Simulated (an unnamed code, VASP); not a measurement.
**Mo2N: VASP beside the unnamed code**

One calculation is typed for both programs; each brings its own data sets. How far apart do they land? The cell is taken from a series of runs on this material, whose earlier steps may have relaxed, scaled, displaced or heated it; both programs get it as it stands.

Main program and level: unnamed code; plane waves, with VASP 6.6.1 beside it; PBE.

### 1. The starting structure

The cell holds 3 atoms: 1 N and 2 Mo. Cell: a = 2.773 Å, b = 2.773 Å, c = 28.600 Å, α = 90.0°, β = 90.0°, γ = 120.0°. Vacuum lies along c.

Coordinates:

```xyz
3
Lattice="2.7731 0.0000 0.0000 -1.3866 2.4016 0.0000 0.0000 0.0000 28.6000" Properties=species:S:1:pos:R:3
N     0.0000    0.0000   10.0000
Mo    0.0000    1.6011   11.4179
Mo    1.3866    0.8005    8.5821
```

### 2. VASP: zone-centre phonons, PBE

Second derivatives magnify differences that forces hide, and they need a tight electronic threshold.

Lines of VASP's logs that name or quote its potential files are left out.

File INCAR:

```
SYSTEM = Mo2N
PREC = Accurate
ENCUT = 600
EDIFF = 1E-08
NELM = 120
ISMEAR = 1
SIGMA = 0.2
LREAL = .FALSE.
ALGO = Normal
GGA = PE
NBANDS = 22
LASPH = .TRUE.
LORBIT = 11
LWAVE = .FALSE.
LCHARG = .FALSE.
ISIF = 2
IBRION = 8
GGA_COMPAT = .FALSE.
NELMDL = -8
KPAR = 2
```

File POSCAR:

```
Mo2N
1.0
    2.7731339878      0.0000000000      0.0000000000
   -1.3865669939      2.4016044815      0.0000000000
    0.0000000000      0.0000000000     28.6000000000
N Mo
1 2
Direct
    0.0000000000      0.0000000000      0.3496503497
    0.3333333333      0.6666666667      0.3992289906
    0.6666666667      0.3333333333      0.3000717088
```

File KPOINTS:

```
Automatic mesh
0
Gamma
18 18 1
0 0 0
```

The projector-augmented-wave data sets are N and Mo_sv (PBE family, release 64).

Command:

```bash
mpirun -np 2 vasp_std
```

Numbers of over 12 decimals in the logs are rounded to 6 here.

Output:

```text
[banner, memory and clock lines left out]
running    2 mpi-ranks, on    1 nodes
 distrk:  each k-point on    1 cores,    2 groups
 distr:  one band on    1 cores,    1 groups

 POSCAR found type information on POSCAR N Mo
 POSCAR found :  2 types and       3 ions
 LDA part: xc-table for (Slater+PW92), standard interpolation
 POSCAR, INCAR and KPOINTS ok, starting setup
 FFT: planning ... GRIDC
 FFT: planning ... GRID_SOFT
 FFT: planning ... GRID
 WAVECAR not read
 entering main loop
       N       E                     dE             d eps       ncg     rms          rms(c)
DAV:   1     0.316156362751E+03    0.31616E+03   -0.19690E+04  2164   0.134E+03
DAV:   2    -0.118164239482E+02   -0.32797E+03   -0.31628E+03  2050   0.360E+02
DAV:   3    -0.310105919282E+02   -0.19194E+02   -0.18118E+02  2078   0.777E+01
DAV:   4    -0.317238886916E+02   -0.71330E+00   -0.68529E+00  2030   0.133E+01
DAV:   5    -0.317503764118E+02   -0.26488E-01   -0.26168E-01  2086   0.204E+00
DAV:   6    -0.317511767474E+02   -0.80034E-03   -0.79996E-03  2166   0.298E-01
DAV:   7    -0.317511890188E+02   -0.12271E-04   -0.12270E-04  2054   0.331E-02
DAV:   8    -0.317511893017E+02   -0.28293E-06   -0.28296E-06  2142   0.503E-03    0.291E+01
DAV:   9    -0.285569744527E+02    0.31942E+01   -0.21687E+01  1932   0.318E+01    0.833E+00
DAV:  10    -0.282026640241E+02    0.35431E+00   -0.39262E+00  1892   0.126E+01    0.668E+00
DAV:  11    -0.280331852752E+02    0.16948E+00   -0.87961E-01  1902   0.686E+00    0.543E-01
DAV:  12    -0.280311823117E+02    0.20030E-02   -0.38934E-02  1826   0.163E+00    0.247E-01
DAV:  13    -0.280303417919E+02    0.84052E-03   -0.29187E-03  2124   0.411E-01    0.823E-02
DAV:  14    -0.280301049410E+02    0.23685E-03   -0.52900E-04  2028   0.162E-01    0.472E-02
[...]
DAV:  22    -0.280302771799E+02   -0.16019E-04   -0.98455E-07  1458   0.288E-03    0.431E-04
DAV:  23    -0.280302814056E+02   -0.42257E-05   -0.12226E-07  1492   0.114E-03    0.200E-04
DAV:  24    -0.280302852525E+02   -0.38469E-05   -0.13793E-07  1400   0.626E-04    0.122E-04
DAV:  25    -0.280302863337E+02   -0.10813E-05   -0.41154E-08  1318   0.359E-04    0.549E-05
DAV:  26    -0.280302865524E+02   -0.21862E-06   -0.43930E-09  1158   0.163E-04    0.259E-05
DAV:  27    -0.280302865959E+02   -0.43567E-07   -0.49444E-10  1070   0.857E-05    0.861E-06
DAV:  28    -0.280302866114E+02   -0.15499E-07   -0.12542E-10  1018   0.532E-05    0.738E-06
DAV:  29    -0.280302866152E+02   -0.37958E-08    0.17396E-10   946   0.331E-05
   1 F= -.28030287E+02 E0= -.28030647E+02  d E =0.108088E-02
 Linear response reoptimize wavefunctions to high precision
DAV:   1    -0.280302866161E+02   -0.91677E-09    0.24704E-10   970   0.147E-05
DAV:   2    -0.280302866161E+02   -0.10914E-10    0.26663E-10   874   0.585E-06
 Linear response DOF=           4
 Linear response progress:
  Degree of freedom:   1/  4
       N       E                     dE             d eps       ncg     rms          rms(c)
RMM:   1    -0.237647257931E+00   -0.23765E+00    0.34030E-02  8456   0.229E+00
RMM:   2    -0.223975615283E+00    0.13672E-01   -0.19089E-02  6362   0.581E-01    0.250E-01
RMM:   3    -0.225181468170E+00   -0.12059E-02   -0.30147E-03  6913   0.199E-01    0.133E-01
RMM:   4    -0.226732251943E+00   -0.15508E-02   -0.67231E-04  6617   0.126E-01    0.265E-02
RMM:   5    -0.226786565922E+00   -0.54314E-04   -0.60710E-05  7558   0.328E-02    0.632E-03
RMM:   6    -0.226743410371E+00    0.43156E-04   -0.50821E-06  7323   0.809E-03    0.193E-03
RMM:   7    -0.226740135617E+00    0.32748E-05   -0.61855E-07  7269   0.270E-03    0.473E-04
RMM:   8    -0.226745639423E+00   -0.55038E-05   -0.11159E-07  7923   0.931E-04    0.180E-04
RMM:   9    -0.226746833504E+00   -0.11941E-05   -0.10704E-07  7677   0.286E-04    0.626E-05
RMM:  10    -0.226746309182E+00    0.52432E-06   -0.29979E-08  7810   0.110E-04    0.136E-05
RMM:  11    -0.226746268633E+00    0.40549E-07   -0.31042E-08  7574   0.403E-05    0.454E-06
RMM:  12    -0.226746256373E+00    0.12260E-07   -0.13539E-08  7886   0.160E-05    0.197E-06
RMM:  13    -0.226746257105E+00   -0.73216E-09   -0.58775E-09  7288   0.856E-06    0.110E-06
 first order change of Fermi-energy   0.10726E-01
 force on displaced ion       1 direction 1 :  -4.125   0.000   0.000
 Linear response progress:
  Degree of freedom:   2/  4
       N       E                     dE             d eps       ncg     rms          rms(c)
RMM:   1    -0.289439832110E+00   -0.28944E+00    0.10022E-01  3549   0.250E+00
RMM:   2    -0.273340112181E+00    0.16100E-01   -0.17453E-02  2418   0.637E-01    0.698E-01
RMM:   3    -0.274131575865E+00   -0.79146E-03   -0.40914E-03  2575   0.262E-01    0.403E-01
RMM:   4    -0.275887319638E+00   -0.17557E-02   -0.94655E-04  2426   0.179E-01    0.552E-02
RMM:   5    -0.276059762964E+00   -0.17244E-03   -0.43102E-04  2556   0.102E-01    0.107E-01
RMM:   6    -0.275635563222E+00    0.42420E-03   -0.15643E-04  2394   0.651E-02    0.106E-02
RMM:   7    -0.275564431788E+00    0.71131E-04   -0.21466E-05  2929   0.203E-02    0.293E-03
RMM:   8    -0.275576799552E+00   -0.12368E-04   -0.44681E-06  2631   0.638E-03    0.855E-04
RMM:   9    -0.275580743870E+00   -0.39443E-05   -0.10547E-06  3031   0.174E-03    0.391E-04
RMM:  10    -0.275584654831E+00   -0.39110E-05    0.47139E-07  2843   0.689E-04    0.159E-04
RMM:  11    -0.275585350211E+00   -0.69538E-06    0.10515E-07  2965   0.291E-04    0.146E-04
RMM:  12    -0.275584739275E+00    0.61094E-06   -0.16343E-08  2881   0.327E-04    0.677E-05
RMM:  13    -0.275584371575E+00    0.36770E-06   -0.12797E-07  2869   0.195E-04    0.340E-05
RMM:  14    -0.275584184339E+00    0.18724E-06    0.29418E-08  2945   0.172E-04    0.270E-05
RMM:  15    -0.275584288236E+00   -0.10390E-06   -0.17840E-08  2876   0.837E-05    0.113E-05
RMM:  16    -0.275584302436E+00   -0.14200E-07   -0.31198E-08  2939   0.588E-05    0.529E-06
RMM:  17    -0.275584307998E+00   -0.55622E-08    0.13915E-09  2836   0.668E-05    0.192E-06
 first order change of Fermi-energy  -0.11150E-01
 force on displaced ion       1 direction 3 :  -0.000   0.000 -16.048
 Linear response progress:
  Degree of freedom:   3/  4
       N       E                     dE             d eps       ncg     rms          rms(c)
RMM:   1    -0.729393499559E+00   -0.72939E+00    0.37149E+00  7588   0.206E+01
RMM:   2    -0.530163282263E+00    0.19923E+00   -0.29855E-01 10488   0.378E+00    0.198E-01
RMM:   3    -0.528163143620E+00    0.20001E-02   -0.10693E-02 14190   0.609E-01    0.109E-01
RMM:   4    -0.526457375637E+00    0.17058E-02   -0.18103E-03 15395   0.231E-01    0.418E-02
RMM:   5    -0.526184031523E+00    0.27334E-03   -0.35234E-04 16621   0.792E-02    0.724E-03
RMM:   6    -0.526300801215E+00   -0.11677E-03   -0.18481E-04 14944   0.308E-02    0.101E-02
RMM:   7    -0.526320965253E+00   -0.20164E-04   -0.25327E-04 14806   0.170E-02    0.338E-03
RMM:   8    -0.526424466128E+00   -0.10350E-03   -0.20455E-04 13840   0.131E-02    0.155E-03
RMM:   9    -0.526432159961E+00   -0.76938E-05   -0.11008E-04 15488   0.606E-03    0.257E-04
RMM:  10    -0.526427723004E+00    0.44370E-05   -0.71463E-05 15223   0.340E-03    0.158E-04
RMM:  11    -0.526427707936E+00    0.15068E-07   -0.47522E-05 16308   0.203E-03    0.153E-04
RMM:  12    -0.526430292127E+00   -0.25842E-05   -0.30248E-05 15010   0.146E-03    0.504E-05
RMM:  13    -0.526431296563E+00   -0.10044E-05   -0.19110E-05 16169   0.921E-04    0.368E-05
RMM:  14    -0.526432026188E+00   -0.72963E-06   -0.12063E-05 16009   0.600E-04    0.282E-05
[...]
RMM:  21    -0.526433208391E+00   -0.60933E-08   -0.71351E-07 14250   0.448E-05    0.640E-06
RMM:  22    -0.526433134046E+00    0.74345E-07   -0.48731E-07 13880   0.373E-05    0.124E-05
RMM:  23    -0.526433459804E+00   -0.32576E-06   -0.34891E-07 18694   0.480E-05    0.597E-06
RMM:  24    -0.526433452089E+00    0.77146E-08   -0.18730E-07 15664   0.204E-05    0.575E-06
RMM:  25    -0.526433448330E+00    0.37592E-08   -0.13210E-07 12239   0.149E-05    0.539E-06
RMM:  26    -0.526433397822E+00    0.50508E-07   -0.97584E-08 13203   0.149E-05    0.269E-06
RMM:  27    -0.526433378928E+00    0.18894E-07   -0.80611E-08 13681   0.112E-05    0.141E-06
RMM:  28    -0.526433377217E+00    0.17111E-08   -0.58508E-08  7582   0.871E-06    0.110E-06
 first order change of Fermi-energy   0.28040E-03
 force on displaced ion       2 direction 1 :  -3.760   0.002   0.000
 Linear response progress:
  Degree of freedom:   4/  4
       N       E                     dE             d eps       ncg     rms          rms(c)
RMM:   1    -0.103732527164E+01   -0.10373E+01    0.35505E+00  1752   0.204E+01
RMM:   2    -0.832141312382E+00    0.20518E+00   -0.32437E-01  2419   0.369E+00    0.554E-01
RMM:   3    -0.833245000767E+00   -0.11037E-02   -0.87990E-03  3008   0.527E-01    0.355E-01
RMM:   4    -0.845252449254E+00   -0.12007E-01   -0.12817E-02  3023   0.464E-01    0.641E-01
RMM:   5    -0.832324211822E+00    0.12928E-01   -0.44046E-03  2654   0.321E-01    0.263E-02
RMM:   6    -0.832309961485E+00    0.14250E-04   -0.37648E-04  3199   0.791E-02    0.988E-03
RMM:   7    -0.832326726489E+00   -0.16765E-04   -0.59894E-05  3220   0.258E-02    0.607E-03
RMM:   8    -0.832344311021E+00   -0.17585E-04   -0.15866E-05  3270   0.117E-02    0.271E-03
RMM:   9    -0.832348373902E+00   -0.40629E-05   -0.60415E-06  3521   0.592E-03    0.104E-03
RMM:  10    -0.832346189361E+00    0.21845E-05   -0.48771E-06  3200   0.281E-03    0.239E-04
RMM:  11    -0.832344783799E+00    0.14056E-05   -0.35773E-06  3324   0.155E-03    0.128E-04
RMM:  12    -0.832345365583E+00   -0.58178E-06   -0.32324E-06  3123   0.102E-03    0.911E-05
RMM:  13    -0.832345888975E+00   -0.52339E-06   -0.20013E-06  3437   0.669E-04    0.461E-05
RMM:  14    -0.832346137039E+00   -0.24806E-06   -0.14231E-06  3070   0.433E-04    0.275E-05
RMM:  15    -0.832346651442E+00   -0.51440E-06   -0.94727E-07  3310   0.328E-04    0.142E-05
RMM:  16    -0.832346677808E+00   -0.26366E-07   -0.68355E-07  3359   0.185E-04    0.117E-05
RMM:  17    -0.832346853145E+00   -0.17534E-06   -0.44982E-07  3268   0.151E-04    0.747E-06
RMM:  18    -0.832346928212E+00   -0.75068E-07   -0.30349E-07  3196   0.109E-04    0.679E-06
RMM:  19    -0.832346987348E+00   -0.59136E-07   -0.22137E-07  3211   0.778E-05    0.378E-06
RMM:  20    -0.832347033579E+00   -0.46231E-07   -0.12143E-07  3304   0.508E-05    0.233E-06
RMM:  21    -0.832347067329E+00   -0.33749E-07   -0.12009E-07  3349   0.331E-05    0.133E-06
RMM:  22    -0.832347079279E+00   -0.11951E-07   -0.65843E-08  3230   0.212E-05    0.974E-07
RMM:  23    -0.832347089783E+00   -0.10504E-07   -0.49830E-08  3116   0.148E-05    0.556E-07
RMM:  24    -0.832347095379E+00   -0.55960E-08   -0.37550E-08  2884   0.108E-05    0.215E-07
 first order change of Fermi-energy  -0.29702E+00
 force on displaced ion       2 direction 3 :  -0.000   0.000 -10.728
 Linear response finished
```

Parts of OUTCAR (step 2):

```text
ion  position               nearest neighbor table
   1  0.000  0.000  0.350-   2 2.14   3 2.14   2 2.14   3 2.14   3 2.14   2 2.14
   2  0.333  0.667  0.399-   1 2.14   1 2.14   1 2.14   3 3.26   3 3.26   3 3.26
   3  0.667  0.333  0.300-   1 2.14   1 2.14   1 2.14   2 3.26   2 3.26   2 3.26

  LATTYP: Found a hexagonal cell.
 ALAT       =     2.7731339878
 C/A-ratio  =    10.3132413096

 Subroutine GETGRP returns: Found 12 space group operations
 (whereof  6 operations were pure point group operations)

The static configuration has the point symmetry C_3v.
 The point group associated with its full space group is D_3d.

 Found     37 irreducible k-points:

   k-points           NKPTS =     37   k-points in BZ     NKDIM =     37   number of bands    NBANDS=     22

   dimension x,y,z NGX =    24 NGY =   24 NGZ =  240
   dimension x,y,z NGXF=    48 NGYF=   48 NGZF=  480

   ENCUT  =  600.0 eV  44.10 Ry    6.64 a.u.   5.54  5.54 57.12*2*pi/ulx,y,z

   NELECT =      33.0000    total number of electrons

 k-points in reciprocal lattice and weights: Automatic mesh
   0.00000000  0.00000000  0.00000000       0.003
   0.05555556  0.00000000  0.00000000       0.019
   0.11111111  0.00000000  0.00000000       0.019
   0.16666667 -0.00000000  0.00000000       0.019
   0.22222222  0.00000000  0.00000000       0.019
   0.27777778  0.00000000  0.00000000       0.019
   0.33333333  0.00000000  0.00000000       0.019
   0.38888889  0.00000000  0.00000000       0.019
   0.44444444  0.00000000  0.00000000       0.019
[...]
0.33333333  0.27777778  0.00000000       0.037
   0.33333333  0.33333333  0.00000000       0.006

 average (electrostatic) potential at core
       1 -72.0974       2 -83.7944       3 -83.7944

  Total        0.8507622      0.8507622      0.0602650      0.0000000      0.0000000     -0.0000000
  in kB        7.1561661      7.1561661      0.5069180      0.0000000      0.0000000     -0.0000000
  external PRESSURE =       4.9397500 kB  Pullay stress =       0.0000000 kB

  energy-cutoff  :      600.00
  volume of cell :      190.48
      direct lattice vectors                 reciprocal lattice vectors
     2.773133988  0.000000000  0.000000000     0.360602843  0.208194148  0.000000000
    -1.386566994  2.401604482  0.000000000     0.000000000  0.416388297  0.000000000
     0.000000000  0.000000000 28.600000000     0.000000000  0.000000000  0.034965035

 POSITION                                       TOTAL-FORCE (eV/Angst)
 -----------------------------------------------------------------------------------
      0.00000      0.00000     10.00000        -0.000000      0.000000     -0.000000
     -0.00000      1.60107     11.41795        -0.000000      0.000000      0.043525
      1.38657      0.80053      8.58205         0.000000     -0.000000     -0.043525
 -----------------------------------------------------------------------------------
    total drift:                                0.000000     -0.000000     -0.000074

 Eigenvectors and eigenvalues of the dynamical matrix
 ----------------------------------------------------

   1 f  =   17.336851 THz   108.930648 2PiTHz  578.295104 cm-1    71.699423 meV
             X         Y         Z           dx          dy          dz
      0.000000  0.000000 10.000000     0.000000   -0.000000    0.965420
     -0.000000  1.601070 11.417949     0.000000   -0.000000   -0.184343
      1.386567  0.800535  8.582051    -0.000000    0.000000   -0.184343

   2 f  =    8.788275 THz    55.218359 2PiTHz  293.145295 cm-1    36.345368 meV
             X         Y         Z           dx          dy          dz
      0.000000  0.000000 10.000000     0.965611    0.000003   -0.000000
     -0.000000  1.601070 11.417949    -0.183842   -0.000001   -0.000000
      1.386567  0.800535  8.582051    -0.183842   -0.000001    0.000000

   3 f  =    8.788275 THz    55.218359 2PiTHz  293.145295 cm-1    36.345368 meV
             X         Y         Z           dx          dy          dz
      0.000000  0.000000 10.000000    -0.000003    0.965611    0.000000
     -0.000000  1.601070 11.417949     0.000001   -0.183842    0.000000
      1.386567  0.800535  8.582051     0.000001   -0.183842   -0.000000

   4 f  =    5.850780 THz    36.761533 2PiTHz  195.161004 cm-1    24.196870 meV
             X         Y         Z           dx          dy          dz
      0.000000  0.000000 10.000000    -0.000000    0.000000   -0.000000
     -0.000000  1.601070 11.417949     0.000000   -0.000000   -0.707107
      1.386567  0.800535  8.582051    -0.000000    0.000000    0.707107

   5 f  =    3.733328 THz    23.457194 2PiTHz  124.530428 cm-1    15.439798 meV
             X         Y         Z           dx          dy          dz
      0.000000  0.000000 10.000000    -0.000000   -0.000000    0.000000
     -0.000000  1.601070 11.417949    -0.707107    0.000002    0.000000
      1.386567  0.800535  8.582051     0.707107   -0.000002    0.000000

   6 f  =    3.733328 THz    23.457194 2PiTHz  124.530428 cm-1    15.439798 meV
             X         Y         Z           dx          dy          dz
      0.000000  0.000000 10.000000     0.000000   -0.000000   -0.000000
     -0.000000  1.601070 11.417949     0.000002    0.707107   -0.000000
      1.386567  0.800535  8.582051    -0.000002   -0.707107    0.000000

   7 f/i=    0.001397 THz     0.008780 2PiTHz    0.046610 cm-1     0.005779 meV
             X         Y         Z           dx          dy          dz
      0.000000  0.000000 10.000000     0.000000   -0.000000    0.260700
     -0.000000  1.601070 11.417949     0.000000   -0.000000    0.682655
      1.386567  0.800535  8.582051     0.000000   -0.000000    0.682655

   8 f/i=    0.007163 THz     0.045007 2PiTHz    0.238937 cm-1     0.029624 meV
             X         Y         Z           dx          dy          dz
      0.000000  0.000000 10.000000    -0.258916   -0.023621    0.000000
     -0.000000  1.601070 11.417949    -0.679966   -0.062034    0.000000
      1.386567  0.800535  8.582051    -0.679966   -0.062034    0.000000

   9 f/i=    0.007163 THz     0.045007 2PiTHz    0.238937 cm-1     0.029624 meV
             X         Y         Z           dx          dy          dz
      0.000000  0.000000 10.000000     0.023621   -0.258916   -0.000000
     -0.000000  1.601070 11.417949     0.062034   -0.679966   -0.000000
      1.386567  0.800535  8.582051     0.062034   -0.679966   -0.000000

 ELASTIC MODULI CONTR FROM IONIC RELAXATION (kBar)
 Direction    XX          YY          ZZ          XY          YZ          ZX
 --------------------------------------------------------------------------------
 XX        -341.8504   -291.1528   -379.6768      0.0000     45.5109     -0.0000
 YY        -291.1528   -341.8504   -379.6768      0.0000    -45.5109     -0.0000
 ZZ        -379.6768   -379.6768   -455.4620      0.0000      0.0000     -0.0000
 XY           0.0000      0.0000      0.0000    -25.3488      0.0000     56.0640
 YZ          45.5109    -45.5109      0.0000      0.0000    -81.7098     -0.0000
 ZX          -0.0000     -0.0000     -0.0000     56.0640     -0.0000   -123.9972
 --------------------------------------------------------------------------------
```

This run has no spin polarisation, so a moment on Mo, if there is one, isn't seen. Its electron count is odd, so without a moment it is a metal by construction.

(Continued in part 2 of 2.)

[Lines on the potential files, build, host, timing and source positions are cut from VASP's logs without a mark.]

[Logs are printed without paths, hosts, clocks, repeated set-up lines and the standing remarks that a program may print on its own settings, such as how far it seeks lower states.]

[Hosts, paths, dates, database ids (printed as entryN), source tags and the programs' standing remarks are cut or masked in the printed files.]

[VASP runs that did not converge can be left out without a line of their own.]
